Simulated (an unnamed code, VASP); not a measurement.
# Cross-check of Os2Au (Os-Au-Os stack, (100) layers) between VASP and the unnamed code

Aim: how closely do two programs agree when they are given the same cell, functional and k mesh? The structure shown is the start of the unnamed-code relaxation below; VASP solves that cell, so the two are compared at the walk's first step.

Main program and level: unnamed code; plane waves, with VASP 6.6.1 beside it; PBE.

## 1. The starting structure

The cell holds 3 atoms: 2 Os and 1 Au. Cell: a = 2.575 Å, b = 2.575 Å, c = 33.044 Å, α = 90.0°, β = 90.0°, γ = 90.0°. It derives from Os2Au. Vacuum lies along c.

## 2. The unnamed code: relaxation, PBE

The unnamed code runs on its PAW soft_1 files.

The two programs are compared at the cell with which this relaxation starts, whose forces are those of its first step.

input.yaml reads:

```yaml
crystal:
  lattice:
    - [2.5749853963, 0.0, 0.0]
    - [0.0, 2.5749853963, 0.0]
    - [0.0, 0.0, 33.0437419873]
  atoms:
    - { symbol: Os, position: [0.0, 0.0, 0.1580415123] }
    - { symbol: Au, position: [0.5, 0.5, 0.2281823893] }
    - { symbol: Os, position: [0.0, 0.0, 0.2983232664] }
  periodic: [true, true, false]
kpoints:
  mp_grid: { grid: [12, 12, 1] }
hamiltonian:
  xc: pbe
  pseudopotentials: { kind: paw, paw: { folder: soft_1 } }
scf:
  occupations: { method: methfessel_paxton, width: 0.2 }
output:
  forces: true
  stress: true
  eigenvalues: true
relax:
  adjacent_minimum: "off"
  f_tol: 0.001
  max_steps: 60
  cell: { stress_2d_tol: 0.002 }
```

Started as:

```
dft run input.yaml --threads 4 --pin off --max-ram 12288MiB --backend cpu --events-out ev --progress --plain --runs-dir out
```

Numbers of over 12 decimals in the logs are rounded to 6 here.

Output:

```text
Engine: dft, aarch64-unknown-linux-gnu
Pseudopotentials: kind: paw
Pseudopotential: Os, paw, valence charge 16, recommended cutoff 420 eV (normal), soft_1/Os.paw
Pseudopotential: Au, paw, valence charge 19, recommended cutoff 420 eV (normal), soft_1/Au.paw
Functional definition: PBE
  parameter kappa = 0.804
  parameter beta = 0.066725
  exchange = pbe_x(kappa = kappa, mu = beta*pi^2/3)
  correlation = pbe_c(beta = beta)
Crystal: 3 atoms, lattice volume = 219.098 Å³
Basis set: ecut = 420 eV, 4331 PW (Γ), exchange–correlation on 36×36×450 points (8 copies of the dense FFT grid, shifted against one another)
Bands: 31, of which v1, the nominal top of the filled ones, is band 26 counted from 1 (25 counted from 0)
Symmetry: 16 space group operations
Space group: P4/mmm (ITA 123), of the structure as read, at distance tolerance 6.0e-5 Å
k-points: 28 of 144
Non-local potential: Os, projectors of the file, l = 0: 3, l = 1: 2, l = 2: 2, l = 3: 1
Non-local potential: Au, projectors of the file, l = 0: 3, l = 1: 2, l = 2: 2, l = 3: 1
PAW form: soft (Blöchl's): semilocal exchange-correlation on the pseudo side does not see the compensation charge
PAW one-centre angular grid: Os, 590 points (default); XC on 64 Gauss nodes
PAW one-centre angular grid: Au, 590 points (default); XC on 64 Gauss nodes
Initial density: superposition of atomic densities (neutral atoms: chi_scale 0, normalization atom)
Initial wavefunctions: pseudopotential atomic-orbital guess
Functional: x = pbe(κ = 0.804, μ = 0.219515), c = pbe(β = 0.066725)
SCF iter   1: F=—  HF=-35920.140387 eV  |F-HF|=—  |Δ(HF+E_count)|=         —  Δρ=6.26e-2  dr2=2.73e1  ethr=3.10e-3  ⟨swp⟩=14.2  Hψ=6621  notcnv=0
preconditioner: auto → LDOS  [metal: Δε(μ)=0.034 eV  Ē_g=5.755 eV  σ=0.200 eV  W_gap=0.14  n_scr=22 (ndim 8)  ℏωp=13.0 eV  f_vac=0.728  D(μ)=5.37/eV (n_scr^D=22)  β→1.0]
SCF iter   2: F=—  HF=-35918.712528 eV  |F-HF|=—  |Δ(HF+E_count)|=    1.43e0  S|Δr|=    0.00e0  Δρ=2.66e-2  dr2=5.89e0  ethr=3.10e-3  ⟨swp⟩=3.2  Hψ=2320  notcnv=0  defer=7
SCF iter   3: F=—  HF=-35918.513206 eV  |F-HF|=—  |Δ(HF+E_count)|=   1.99e-1  S|Δr|=    0.00e0  Δρ=2.31e-2  dr2=1.79e0  ethr=3.10e-3  ⟨swp⟩=3.8  Hψ=2369  notcnv=0  defer=8
SCF iter   4: F=—  HF=-35918.054051 eV  |F-HF|=—  |Δ(HF+E_count)|=   4.59e-1  S|Δr|=    0.00e0  Δρ=4.69e-3  dr2=2.36e-1  ethr=3.10e-3  ⟨swp⟩=3.1  Hψ=2076  notcnv=0  defer=9
SCF iter   5: F=—  HF=-35918.050392 eV  |F-HF|=—  |Δ(HF+E_count)|=   3.66e-3  S|Δr|=    0.00e0  Δρ=2.20e-3  dr2=3.11e-2  ethr=4.63e-4  ⟨swp⟩=2.4  Hψ=1483  notcnv=0  defer=9
SCF iter   6: F=—  HF=-35918.045398 eV  |F-HF|=—  |Δ(HF+E_count)|=   4.99e-3  S|Δr|=    0.00e0  Δρ=6.30e-4  dr2=2.89e-3  ethr=6.11e-5  ⟨swp⟩=3.4  Hψ=1561  notcnv=0  defer=8
SCF iter   7: F=—  HF=-35918.045410 eV  |F-HF|=—  |Δ(HF+E_count)|=   1.20e-5  S|Δr|=    0.00e0  Δρ=2.95e-4  dr2=1.87e-4  ethr=5.66e-6  ⟨swp⟩=3.4  Hψ=2007  notcnv=0  defer=8
SCF iter   8: F=—  HF=-35918.045426 eV  |F-HF|=—  |Δ(HF+E_count)|=   1.54e-5  S|Δr|=    0.00e0  Δρ=6.22e-5  dr2=7.94e-6  ethr=3.66e-7  ⟨swp⟩=3.6  Hψ=2032  notcnv=0  defer=8
SCF iter   9: F=—  HF=-35918.045380 eV  |F-HF|=—  |Δ(HF+E_count)|=   4.57e-5  S|Δr|=    0.00e0  Δρ=2.94e-5  dr2=2.81e-6  ethr=1.56e-8  ⟨swp⟩=4.1  Hψ=2260  notcnv=0  defer=8
SCF iter  10: F=—  HF=-35918.045380 eV  |F-HF|=—  |Δ(HF+E_count)|=   8.58e-8  S|Δr|=    0.00e0  Δρ=5.86e-6  dr2=1.66e-7  ethr=5.50e-9  ⟨swp⟩=3.4  Hψ=1727  notcnv=0  defer=8
SCF iter  11: F=-35918.045380 eV  HF=-35918.045380 eV  |F-HF|=9.00e-9  |Δ(HF+E_count)|=   5.05e-8  S|Δr|=    0.00e0  Δρ=1.53e-6  dr2=8.93e-9  ethr=1.96e-10  ⟨swp⟩=16.1  Hψ=5706  notcnv=0
SCF 1 converged in 11 iterations: F = -35918.045380 eV  dr2 = 8.93e-9
  greatest PAW one-centre occupation: 1.000 electrons in one spin orbital (limit 2), on the Au atom at site 1 (counted from 0), in its partial waves of l = 0
relax step   1: F+E_penalty+E_count = -35918.04538003 eV  Δ(F+E_penalty+E_count) = +0.000e0 eV  max|allowed force component| = 5.897e-4 eV/Å  Δτ_max = 0.0000 Å  P = -0.045 N/m  Ω = 219.098 Å³  fix = [c, alpha, beta]  reactions: c +0.000 N/m  (11 SCF iters, dr2 threshold 1.00e-7 eV, accepted)
[...]
relax step   3: F+E_penalty+E_count = -35918.04538576 eV  Δ(F+E_penalty+E_count) = -5.730e-6 eV  max|allowed force component| = 3.182e-4 eV/Å  Δτ_max = 0.0000 Å  P = -0.007 N/m  Ω = 219.066 Å³  energy of the carried Pulay correction = +4.176e-6 eV  fix = [c, alpha, beta]  reactions: c +0.000 N/m  (9 SCF iters, accepted)
[...]
relax step   4: F+E_penalty+E_count = -35918.04538699 eV  Δ(F+E_penalty+E_count) = -1.229e-6 eV  max|allowed force component| = 6.482e-5 eV/Å  Δτ_max = 0.0001 Å  P = -0.001 N/m  Ω = 219.058 Å³  energy of the carried Pulay correction = +5.302e-6 eV  fix = [c, alpha, beta]  reactions: c +0.000 N/m  (5 SCF iters, dr2 threshold 5.69e-11 eV, accepted)
[...]
relax step   5: F+E_penalty+E_count = -35918.04537989 eV  Δ(F+E_penalty+E_count) = +7.100e-6 eV  max|allowed force component| = 6.419e-5 eV/Å  Δτ_max = 0.0000 Å  P = -0.001 N/m  Ω = 219.058 Å³  fix = [c, alpha, beta]  reactions: c +0.000 N/m  stress off target by 1.38e-3 N/m on what of the cell is left free  SCF on the basis re-selected at this cell (its energy is not comparable with the rows above)  (8 SCF iters)
basis re-selected at this cell: Δ(F+E_penalty+E_count) = +7.100e-6 eV, ΔP = +0.000 N/m vs the last step (what re-selecting the basis moved, of the pressure what is left beyond the Pulay correction that the steps carried, after the strain that the cell walked since its last selection, with what the two solves' SCF thresholds leave and, on support functions, any second-order correction that the steps lacked; it is no m [...]
SCF converged after 8 iterations
Stability not checked: this state was not tested for a lower state beside it, because cold or Methfessel-Paxton smearing, or corrected tetrahedra, fill the levels in a way that the test cannot read (fill_not_monotonic; see scf.lower_state_search)
Free energy (F): -35918.045380 eV
Harris-Foulkes:  -35918.045380 eV  (|F-HF|=7.28e-11)
Internal energy: -35918.046137 eV  (E = F + TS)
E sigma→0 (E₀):  -35918.045569 eV
Entropy (-TS):   0.000758 eV (0.253 meV/atom)
Fermi energy:    -5.743756 eV
Step filling:    the computed levels leave a gap of 0.0531 eV = 0.3 smearing widths at the electron count; against every level under it full and every level over it empty, smearing changes F+E_penalty+E_count by +2.529 meV and its σ→0 estimate by +2.340 meV
--- Per-component energies (eV) ---
  E_band       = -1846.532027
  E_kinetic    = 1556.497423
  E_local      = -219929.300768  (includes V_loc(G=0)·N_el)
  E_nonlocal   = 494.584289
  E_hartree    = 108837.473065
  E_xc         = -678.379031
  E_vxc        = -747.669285  (∫ρ·V_xc dr)
  E_paw        = -27826.162380  (= ΣΔE_a)
  E_vpaw       = -895.592381  (= ΣTr[D̂ρ^β])
  E_aug_tail   = 0.002577  (compensation charges beyond the density's cutoff)
  E_ewald      = 101627.238688
  E_smearing   = 0.000758  (= −TS)
  E_closure    = -0.000000  (closes the sum)
  Σ components = -35918.045380   (vs F -35918.045380, Δ=0.00e0)
--- Forces (eV/Å), atoms counted from 1 ---
  atom   1  Os     0.00000000     0.00000000     0.00006419
  atom   2  Au    -0.00000000    -0.00000000     0.00000000
  atom   3  Os     0.00000000     0.00000000    -0.00006419
  max |Σ_I F_I| component: 1.36e-20 eV/Å
--- 2D stress c σ (N/m, compression-positive) ---
       -0.001381       0.000000       0.000000
        0.000000      -0.001381       0.000000
        0.000000       0.000000       0.000000
  P = ½ c Tr σ = -0.0014 N/m
--- Band table (eV; the first three rows and the last of 28) ---
  k-point 0: bands = [... 22 lower, -7.9380, -6.7813, -5.5797, -5.0795, -5.0795, -4.6958, -4.6958, -3.4240, ... 1 higher]
  k-point 1: bands = [... 22 lower, -8.1067, -6.9492, -6.2815, -5.0272, -5.0085, -4.6854, -3.9531, -3.6760, ... 1 higher]
  k-point 2: bands = [... 22 lower, -8.0095, -7.3263, -7.0655, -4.8994, -4.7886, -4.6648, -4.3311, -4.2820, ... 1 higher]
  k-point 27: bands = [... 22 lower, -6.3474, -5.8776, -5.1848, -1.2653, -1.2653, -1.1267, -1.1265, 1.9656, ... 1 higher]
--- Relaxed structure (4 steps of the walk, 3 accepted, 1 SCFs on fresh bases) ---
  F+E_penalty+E_count = -35918.04537989 eV   max|allowed force component| = 6.419e-5 eV/Å   (the final SCF, on the basis selected at the relaxed cell)
  cell:  # Å, volume = 219.0577 Å³
    - [2.574748, 0, 0.0]
    - [0, 2.574748, 0.0]
    - [0.0, 0.0, 33.0437419873]
  atoms:
    - { symbol: Os, position: [0.0, 0.0, 0.158036] }
    - { symbol: Au, position: [0.5, 0.5, 0.228182] }
    - { symbol: Os, position: [0.0, 0.0, 0.298329] }
```

Elapsed: 16 s, on 4 threads of Arm Neoverse V2, shared host; peak memory 0.61 GiB.

Reading the cycles: dr2 is the Hartree energy of the density residual (eV), the measure of convergence; HF is the Harris–Foulkes estimate of the energy, which meets the free energy F at convergence.

## 3. VASP: single point, PBE, start cell

The same cell, functional, mesh and smearing now go to VASP, with its own data sets.

Lines of VASP's logs that name or quote its potential files are left out.

INCAR reads:

```
SYSTEM = Os2Au
PREC     = Accurate       ! precision mode
ENCUT    = 520            ! plane-wave cutoff, eV
EDIFF    = 1E-6           ! SCF threshold, eV
ISMEAR   = 1              ! smearing method
SIGMA    = 0.2            ! smearing width, eV
LREAL    = .FALSE.        ! projectors in reciprocal space
LASPH    = .TRUE.         ! aspherical terms in the spheres
NELM     = 60             ! most SCF steps
ALGO     = Normal         ! electronic algorithm
ISIF     = 2              ! what is computed and relaxed
LWAVE    = .FALSE.        ! write WAVECAR
LCHARG   = .FALSE.        ! write CHGCAR
LDIPOL   = .TRUE.       
IDIPOL   = 3            
DIPOL    = 0.5 0.5 0.228
GGA      = PE             ! functional
NBANDS   = 20             ! bands
```

POSCAR reads:

```
Os2Au
1.0
    2.5747477386      0.0000000000      0.0000000000
    0.0000000000      2.5747477386      0.0000000000
    0.0000000000      0.0000000000     33.0437419873
Os Au
2 1
Direct
    0.0000000000      0.0000000000      0.1580361832
    0.0000000000      0.0000000000      0.2983285955
    0.5000000000      0.5000000000      0.2281823893
```

KPOINTS reads:

```
Automatic mesh
0
G
  12 12 1
  0 0 0
```

PAW data sets: Os and Au (PBE family, release 64).

Started as:

```
mpirun -np 1 vasp_std > vasp.out
```

Output:

```text
[banner, memory and clock lines left out]
POSCAR found type information on POSCAR OsAu
 POSCAR found :  2 types and       3 ions
 LDA part: xc-table for (Slater+PW92), standard interpolation
 POSCAR, INCAR and KPOINTS ok, starting setup
 FFT: planning ... GRIDC
 FFT: planning ... GRID_SOFT
 FFT: planning ... GRID
 WAVECAR not read
 entering main loop
N       E                     dE             d eps       ncg     rms          rms(c)
DAV:   1     0.187764589486E+03    0.18776E+03   -0.97701E+03  1128   0.102E+03
DAV:   2    -0.715618390151E+01   -0.19492E+03   -0.18070E+03  1640   0.261E+02
DAV:   3    -0.218927788235E+02   -0.14737E+02   -0.14050E+02  1344   0.705E+01
DAV:   4    -0.223160685768E+02   -0.42329E+00   -0.41003E+00  1440   0.130E+01
DAV:   5    -0.223265533478E+02   -0.10485E-01   -0.10470E-01  1492   0.168E+00    0.192E+01
DAV:   6    -0.210888793755E+02    0.12377E+01   -0.62828E+00  1244   0.212E+01    0.148E+01
DAV:   7    -0.209877784528E+02    0.10110E+00   -0.30385E+00  1496   0.185E+01    0.259E+00
DAV:   8    -0.207941069780E+02    0.19367E+00   -0.16159E+00  1372   0.136E+01    0.323E+00
DAV:   9    -0.207730410670E+02    0.21066E-01   -0.91265E-02  1308   0.281E+00    0.990E-01
DAV:  10    -0.207652792557E+02    0.77618E-02   -0.27124E-02  1368   0.169E+00    0.241E-01
DAV:  11    -0.207657178073E+02   -0.43855E-03   -0.36637E-03  1376   0.461E-01    0.115E-01
DAV:  12    -0.207657548262E+02   -0.37019E-04   -0.40121E-04  1556   0.224E-01    0.605E-02
DAV:  13    -0.207658119660E+02   -0.57140E-04   -0.53643E-05  1296   0.595E-02    0.529E-02
DAV:  14    -0.207658171208E+02   -0.51548E-05   -0.20656E-05  1472   0.475E-02    0.203E-02
DAV:  15    -0.207658249885E+02   -0.78676E-05   -0.28131E-06  1092   0.129E-02    0.653E-03
DAV:  16    -0.207658477780E+02   -0.22790E-04   -0.80743E-07   884   0.418E-03    0.301E-03
DAV:  17    -0.207658725805E+02   -0.24803E-04   -0.15932E-06   900   0.807E-03    0.620E-03
DAV:  18    -0.207658899589E+02   -0.17378E-04   -0.43263E-07   868   0.528E-03    0.692E-03
DAV:  19    -0.207659026656E+02   -0.12707E-04   -0.37888E-07   804   0.493E-03    0.805E-04
DAV:  20    -0.207659051232E+02   -0.24576E-05   -0.69762E-08   764   0.291E-03    0.938E-04
DAV:  21    -0.207659056752E+02   -0.55197E-06   -0.18347E-08   768   0.893E-04
   1 F= -.20765906E+02 E0= -.20766158E+02  d E =0.757553E-03
```

[end of part 1 of 2]

[Lines on the potential files, build, host, timing and source positions are cut from VASP's logs without a mark.]

[Logs are printed without paths, hosts, clocks, repeated set-up lines and the standing remarks that a program may print on its own settings, such as how far it seeks lower states.]

[Hosts, paths, dates, database ids (printed as entryN), source tags and the programs' standing remarks are cut or masked in the printed files.]

[VASP runs that did not converge can be left out without a line of their own.]
